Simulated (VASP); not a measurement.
Cost and result of VASP (PAW) for the band gap of ZrSe2 (1T layered). Gaps are without spin-orbit coupling. Each level names its cell: its own relaxed one, PBE's, or the starting one. A gap is the smallest over the k-mesh and a band path; hybrids may have named points in place of the path, and GW has the mesh alone. The cost counts the self-consistent run with its band path or extra points (for GW, with the PBE run and the diagonalisation ahead of it), each on the mesh and cut-off of its row, so the ratios hold those differences too. With PBE it took about 60 core-seconds. The timings are rough (shared machines, no repeats); factors under 2 mean little.

Without a dispersion term in the relaxation, distances and binding between the weakly bound layers, chains or molecules are unreliable, and so is what depends on them.

```csv
level,k-mesh,cut-off (eV),band gap (eV),cost over PBE
PBE-D4 (own cell),8×8×4,520,…,within a factor of 2
AM05 (own cell),8×8×4,520,0.23,within a factor of 2
PBE (own cell),9×9×5,520,0.41,reference
LDA (own cell),13×13×7,520,0.00,within a factor of 2
optB88-vdW (own cell),8×8×4,520,0.28,within a factor of 2
rev-vdW-DF2 (own cell),8×8×4,520,0.17,within a factor of 2
HSE06 (PBE cell),6×6×4,520,…,…
```

Q: Some entries are withheld; supply them.

A: 
- PBE-D4 (own cell), band gap (eV): 0.18
- HSE06 (PBE cell), band gap (eV): 1.14
- HSE06 (PBE cell), cost over PBE: about 40 times

Left out are levels that failed, ran on another kind of processor or have no fit band path; at most nine are shown.

The compound is ZrSe2 in the 1T layered structure.
